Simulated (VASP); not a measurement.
Level of theory: PBE GGA, VASP's PBE PAW potentials (set 64) (plane waves; VASP 6.6.1).

The input files of a VASP run:

### INCAR
```
ALGO  =  Normal
EDIFF  =  1E-6
EDIFFG  =  -0.02
ENCUT  =  500
GGA  =  PE
IBRION  =  2
ISIF  =  3
ISMEAR  =  1
LASPH  =  .True.
LCHARG  =  .False.
LMAXMIX  =  4
LREAL  =  .False.
LWAVE  =  .False.
NELM  =  100
NSW  =  40
PREC  =  Accurate
PSTRESS  =  300
SIGMA  =  0.1
SYSTEM  =  Pb
```

POSCAR:
```
Pb
1
   -0.0000000000     2.2539123305     2.2539123305
    2.2539123305    -0.0000000000     2.2539123305
    2.2539123305     2.2539123305     0.0000000000
Pb
1
Direct
  0.0000000000   0.0000000000   1.0000000000
```

### KPOINTS
```
Automatic mesh
0
Gamma
14 14 14
0 0 0
```

POTCAR, in this order: Pb_d (PBE.64 set). Program: vasp_std.

Unless said otherwise, spin-orbit coupling is left out, though it shifts the bands of the heavy elements here.

Q: What does the run give for the energy per atom (σ→0), pressure, band gap (on the k-mesh)?

A: 
The energy per atom (σ→0) is -2.948 eV/atom, the band gap (on the k-mesh) is none (metal, semimetal or under 0.01 eV) and the pressure comes out as 298.8 kbar.

### OSZICAR
```
...
DAV:   5    -0.297858962604E+01   -0.33177E-02   -0.33176E-02  2916   0.216E+00    0.937E-01
DAV:   6    -0.295672919890E+01    0.21860E-01   -0.21765E-02  2783   0.334E+00    0.456E-01
DAV:   7    -0.294894141928E+01    0.77878E-02   -0.10555E-02  3036   0.218E+00    0.943E-02
DAV:   8    -0.294839856249E+01    0.54286E-03   -0.59732E-04  2922   0.482E-01    0.105E-02
DAV:   9    -0.294838699320E+01    0.11569E-04   -0.14885E-05  2864   0.838E-02    0.654E-03
DAV:  10    -0.294838238956E+01    0.46036E-05   -0.92992E-07  1531   0.188E-02    0.299E-04
DAV:  11    -0.294838246593E+01   -0.76371E-07   -0.19236E-07  1411   0.871E-03
   1 F= 0.13395874E+01 E0= 0.13397019E+01  d E =0.133959E+01
```

The compound is Pb in the fcc structure. It was relaxed first under an external pressure of 30 GPa.
